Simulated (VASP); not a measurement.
VASP runs on PdIn (CsCl type) share one base input (PBE GGA, plane waves, VASP's PBE PAW potentials (set 64)) and change the settings named in each case.

POSCAR:
```
PdIn
1.0
  3.3150000000   0.0000000000   0.0000000000
  0.0000000000   3.3150000000   0.0000000000
  0.0000000000   0.0000000000   3.3150000000
In Pd
1 1
Cart
  1.6575000000   1.6575000000   1.6575000000
  0.0000000000   0.0000000000   0.0000000000
```

### KPOINTS
```
kpoints
0
Gamma
10 10 10
```

**INCAR**
```
SYSTEM = PdIn
PREC = Accurate
ENCUT = 400
EDIFF = 1E-6
NELM = 100
ALGO = Normal
LREAL = .FALSE.
LASPH = .TRUE.
ISMEAR = 1
SIGMA = 0.1
GGA = PE
LMAXMIX = 4
LWAVE = .FALSE.
LCHARG = .FALSE.
ISIF = 2
```

POTCAR, in this order: In_d Pd (PBE.64 set). Program: vasp_std.

| change | E(σ→0) (eV/atom) | −TS (eV) |
|---|---|---|
| base run | -4.3736 | -0.0005 |
| ISMEAR = 0, NELECT = 22.5, SIGMA = 0.05 | -6.7699 | -0.0020 |
| ISMEAR = 0, NELECT = 22.9, SIGMA = 0.05 | -4.8696 | -0.0008 |
| ISMEAR = 0, NELECT = 22.98, SIGMA = 0.05 | -4.4735 | -0.0008 |
| ISMEAR = 0, NELECT = 23.02, SIGMA = 0.05 | -4.2736 | -0.0016 |
| ISMEAR = 0, NELECT = 23.1, SIGMA = 0.05 | -3.8724 | -0.0019 |
| ISMEAR = 0, NELECT = 23.5, SIGMA = 0.05 | -1.8078 | -0.0007 |
 Charged cells carry a uniform compensating background. Their total energies depend on the arbitrary zero of the average potential, so the lower energy with fewer electrons does not mean a more stable crystal. The small changes in −TS also depend on the smearing and on which k-points of this mesh lie near the Fermi level, and are no trend with charge. Unless said otherwise, spin-orbit coupling is left out, though it shifts the bands of the heavy elements here.

Left out are runs that ran out of time, are held back, or changed the cell or the kind of run, fixed moments of cells without a moment, rows past the twelfth, gaps on odd meshes, pressures of charged cells and columns that move by less than the noise.

The compound is PdIn in the CsCl type structure. The cell was not relaxed at this level. The electron count is odd and the run is not spin-polarised, which forces a metal.
